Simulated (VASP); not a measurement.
Ti2Si:

```
CELL_PARAMETERS angstrom
7.01782 -0.05066 -0.11654
-3.55278 6.12682 0.16749
-0.05868 0.06351 3.47170
ATOMIC_POSITIONS crystal
Ti 0.25849 0.99950 0.99802
Ti 0.75004 0.75162 0.95414
Ti 0.98184 0.24543 0.01716
Ti 0.99043 0.59340 0.46831
Ti 0.61110 0.00695 0.49076
Ti 0.43750 0.42449 0.49200
Si 0.39211 0.72576 0.02201
Si 0.65475 0.32724 0.98684
Si 0.01833 0.02534 0.49974
```

The cell was built by a generator and needn't be a form met in nature.

| Property | Result |
| --- | --- |
| Program | VASP 6.6.1 |
| Task | relaxation of cell and atoms |
| Functional | PBE |
| Potentials or basis | VASP PAW PBE potentials, release 64 (Ti_sv, Si) |
| Cutoff | 520 eV |
| k mesh | 4 × 4 × 7 |
| Occupations | gaussian, width 0.15 eV |
| Spin | no spin polarisation |

At the start: pressure -1.7 GPa; volume 16.51 Å³/atom.

Where does the relaxation end?

Over 16 steps the energy falls by 174.1 meV/atom and the volume is 15.81 Å³/atom (-4.2 %); space group P-62m (No. 189, to 0.05 Å).

Step by step:
```
step  energy change (eV)  largest force (eV/Å)  pressure (GPa)  volume (Å³)
   1              0.0000                3.2730           -1.70       148.56
   2             -1.1494                1.7768           -1.25       144.65
   3             -1.2143                1.2764           -0.31       143.47
   4             -1.4643                0.5664            0.49       141.98
   5             -1.4751                0.5786            0.86       141.61
   6             -1.5386                0.2251           -0.90       143.27
   7             -1.5388                0.2107           -1.05       143.36
   8             -1.5526                0.2002            0.82       141.41
   9             -1.5530                0.1886            0.58       141.67
  10             -1.5611                0.1289            0.10       142.12
  11             -1.5616                0.1510           -0.07       142.26
  12             -1.5649                0.0761           -0.08       142.25
  13             -1.5651                0.0711           -0.09       142.24
  14             -1.5662                0.0368            0.13       142.01
  15             -1.5662                0.0307            0.16       141.95
  16             -1.5666                0.0236           -0.11       142.26
```

Final structure:
```cif
data_structure
_symmetry_space_group_name_H-M 'P 1'
_symmetry_Int_Tables_number 1
_cell_length_a 6.8872
_cell_length_b 6.8871
_cell_length_c 3.4635
_cell_angle_alpha 90.035
_cell_angle_beta 89.995
_cell_angle_gamma 120.009
_cell_volume 142.26
loop_
_atom_site_label
_atom_site_type_symbol
_atom_site_fract_x
_atom_site_fract_y
_atom_site_fract_z
_atom_site_occupancy
Ti1 Ti 0.26996 0.01075 0.99231 1
Ti2 Ti 0.75123 0.75151 0.99174 1
Ti3 Ti 0.01007 0.27088 0.99203 1
Ti4 Ti 0.01087 0.60883 0.49212 1
Ti5 Ti 0.60822 0.01112 0.49216 1
Ti6 Ti 0.41274 0.41315 0.49214 1
Si1 Si 0.34414 0.67740 0.99202 1
Si2 Si 0.67674 0.34426 0.99242 1
Si3 Si 0.01063 0.01182 0.49206 1
```

Time and hardware: the PBE cell relaxation behind this (9 atoms in its input) took 15 min (wall time) on 4 MPI ranks of Intel Xeon 6975P-C (Granite Rapids). Command: `mpirun -np 4 vasp_std > vasp.out`. The host was shared with other jobs.
